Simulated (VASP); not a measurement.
Data:

```xyz
2
Lattice="2.9656 0.0000 0.0000 0.0000 2.9479 0.0000 0.0000 0.0000 2.9100" Properties=species:S:1:pos:R:3 pbc="T T T"
Al     1.4828     1.4739     1.4550
Ni     0.0281     0.0000     0.0000
```

Calculation: PBE GGA, VASP's PBE PAW potentials (set 64) (plane waves; VASP). Numerical set-up: 400 eV cut-off, 11×11×11 Γ-centred mesh, first-order Methfessel-Paxton smearing of 0.10 eV, potentials Al Ni.

Q: Give the force on each atom (eV/Å).

A: 
```tsv
atom	Fx	Fy	Fz
Al1	0.131	0.000	0.000
Ni2	-0.131	0.000	0.000
```

Q: Give the stress tensor in GPa (positive for a compressed cell).

A: 
```
-7.49   0.00   0.00
 0.00  -7.19   0.00
 0.00   0.00  -6.42
```
The pressure is its mean diagonal, -7.03 GPa.

The compound is NiAl in the CsCl type structure. The cell was not relaxed at this level, atoms are displaced from their ideal sites. The run is not spin-polarised, so no magnetic state was tried. The electron count is odd and the run is not spin-polarised, which forces a metal.
